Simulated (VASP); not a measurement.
# SiH₃Cl: self-consistent run

SiH₃Cl, molecule in box, 5 atoms in the cell. SCAN; PAW potentials Si, Cl, H (PBE set).

What the run is for: forces.

## Input

INCAR:
```
SYSTEM = SiH3Cl
  ALGO = Normal
  EDIFF = 1E-6
  EFERMI = MIDGAP
  ENCUT = 470
  GGA_COMPAT = .FALSE.
  ISIF = 0
  ISMEAR = 0
  LASPH = .TRUE.
  LCHARG = .FALSE.
  LMIXTAU = .TRUE.
  LREAL = Auto
  LWAVE = .FALSE.
  METAGGA = SCAN
  NBANDS = 8
  NELM = 120
  NELMDL = -8
  PREC = Accurate
  ROPT = -0.00025 -0.00025 -0.00025
  SIGMA = 0.03
```

KPOINTS:
```
k-points
0
Gamma
  1 1 1
```

POSCAR:
```
SiH3Cl
1.0
   12.0000000000      0.0000000000      0.0000000000
    0.0000000000     12.0000000000      0.0000000000
    0.0000000000      0.0000000000     12.0000000000
Si Cl H
1 1 3
Direct
    0.4547750000      0.4653958300      0.5100833300
    0.6173000000      0.4210541700      0.5401500000
    0.3848666700      0.4231541700      0.6025833300
    0.4195500000      0.4150375000      0.4030833300
    0.4482083300      0.5884625000      0.5081000000
```

Commands:
```
cat potpaw_PBE.64/Si/POTCAR potpaw_PBE.64/Cl/POTCAR potpaw_PBE.64/H/POTCAR > POTCAR
mpirun -np 1 vasp_gam > vasp.out
```

## Result

- Gap on the mesh (eV): 7.265
- Fermi level (eV): -4.124

Levels at the zone centre (eV from the valence top there):

| 1 | 2 | 3 |
|---|---|---|
| -0.032 | 0.000 | 7.265 |

The largest force is 0.152 eV/A.

VASP 6.6.1 took 598 s on 1 core (Intel Xeon Platinum 8375C @ 2.90GHz (Ice Lake)), a shared host.
